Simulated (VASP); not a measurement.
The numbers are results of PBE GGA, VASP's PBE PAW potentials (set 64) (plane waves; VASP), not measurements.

VASP input:

### KPOINTS
```
k-points along high-symmetry lines
15
Line-mode
Reciprocal
  0.000000   0.000000   0.000000 ! GAMMA
  0.000000   0.500000   0.000000 ! X

  0.000000   0.500000   0.000000 ! X
  0.500000   0.500000   0.000000 ! M

  0.500000   0.500000   0.000000 ! M
  0.000000   0.000000   0.000000 ! GAMMA

  0.000000   0.000000   0.000000 ! GAMMA
  0.500000   0.500000   0.500000 ! R

  0.500000   0.500000   0.500000 ! R
  0.000000   0.500000   0.000000 ! X

  0.500000   0.500000   0.500000 ! R
  0.500000   0.500000   0.000000 ! M
```

INCAR:
```
SYSTEM=Ga4AsSb3
PREC=Accurate; ENCUT=400; LREAL=.False.
LASPH=.True.; ICHARG=11
EDIFF=1E-6; NELM=100; ALGO=Normal
LMAXMIX=4
ISMEAR=0; SIGMA=0.05
GGA=PE
LWAVE=.False.; LCHARG=.False.
```

### POSCAR
```
Ga4AsSb3
1.0
  6.0940203010   0.0000000000   0.0000000000
  0.0000000000   6.0940203010   0.0000000000
  0.0000000000   0.0000000000   6.0940203010
Ga Sb As
4 3 1
Direct
  0.0087689495   0.9912310505   0.9912310505
  0.4912310505   0.5087689495   0.9912310505
  0.4912310505   0.9912310505   0.5087689495
  0.0087689495   0.5087689495   0.5087689495
  0.2500000000   0.2500000000   0.2500000000
  0.7500000000   0.7500000000   0.2500000000
  0.7500000000   0.2500000000   0.7500000000
  0.2500000000   0.7500000000   0.7500000000
```

POTCAR, in this order: Ga_d Sb As (PBE.64 set). Program: vasp_std. Read from the step before: CHGCAR.

Output of the run:

OSZICAR:
```
       N       E                     dE             d eps       ncg     rms          rms(c)
DAV:   1     0.529058046382E+03    0.52906E+03   -0.28359E+04  7944   0.184E+03
DAV:   2     0.480680955180E+02   -0.48099E+03   -0.47079E+03  8544   0.474E+02
DAV:   3    -0.239733478760E+02   -0.72041E+02   -0.69622E+02  8914   0.146E+02
DAV:   4    -0.282611209457E+02   -0.42878E+01   -0.42143E+01  9380   0.350E+01
DAV:   5    -0.283968717369E+02   -0.13575E+00   -0.13399E+00  9920   0.601E+00
DAV:   6    -0.284030354582E+02   -0.61637E-02   -0.61455E-02 11377   0.121E+00
DAV:   7    -0.284031526077E+02   -0.11715E-03   -0.11699E-03 10032   0.140E-01
DAV:   8    -0.284031551632E+02   -0.25555E-05   -0.25550E-05 10335   0.245E-02
DAV:   9    -0.284031551973E+02   -0.34192E-07   -0.34309E-07  6019   0.307E-03
   1 F= -.28403155E+02 E0= -.28400298E+02  d E =-.571526E-02
```

File OUTCAR:
```
 val. band max:        4.2666706763   @ k =   0.0000   0.0357   0.0000

 cond. band min:       4.2784277198   @ k =   0.0357   0.0357   0.0000



 k-point     1 :       0.0000    0.0000    0.0000
  band No.  band energies     occupation
      1     -10.7178      2.00000
      2     -10.6980      2.00000
      3     -10.6980      2.00000
      4     -10.6549      2.00000
      5     -10.6549      2.00000
      6     -10.6549      2.00000
      7     -10.6333      2.00000
      8     -10.6333      2.00000
      9     -10.6333      2.00000
     10     -10.6276      2.00000
     11     -10.6276      2.00000
     12     -10.6276      2.00000
     13     -10.6181      2.00000
     14     -10.6181      2.00000
     15     -10.6181      2.00000
     16     -10.6069      2.00000
     17     -10.6069      2.00000
     18     -10.6016      2.00000
     19     -10.6016      2.00000
     20     -10.6016      2.00000
     21      -7.3873      2.00000
     22      -5.6193      2.00000
     23      -4.5460      2.00000
     24      -4.5460      2.00000
     25      -2.3643      2.00000
     26      -2.3643      2.00000
     27      -2.3643      2.00000
     28       1.6860      2.00000
     29       1.6860      2.00000
     30       1.6860      2.00000
     31       1.8964      2.00000
     32       1.8964      2.00000
     33       1.8964      2.00000
     34       3.9585      2.00000
     35       4.2837      0.67565
     36       4.2837      0.67565
     37       4.2837      0.67565
     38       5.3428      0.00000
     39       5.3428      0.00000
     40       5.3428      0.00000
     41       5.5832      0.00000
     42       5.5832      0.00000
     43       5.8409      0.00000

 k-point     2 :       0.0000    0.0357    0.0000
  band No.  band energies     occupation
      1     -10.7177      2.00000
      2     -10.6979      2.00000
      3     -10.6979      2.00000
      4     -10.6551      2.00000
      5     -10.6550      2.00000
      6     -10.6550      2.00000
...
```

The band edges printed in OUTCAR don't mark a real gap: at Γ, three degenerate levels at 4.2837 eV are partly filled, so PBE makes this cell gapless. GaAs–GaSb alloys are semiconductors, whose gaps PBE underestimates.

The density is held fixed in this step, so its total energy and stress have no physical meaning. Unless said otherwise, spin-orbit coupling is left out, though it shifts the bands of the heavy elements here.

The structure was generated: Ga4AsSb3 was put into an ordered model structure (P-43m), which need not be its known phase. It was relaxed first, which changed the volume by +5 %.
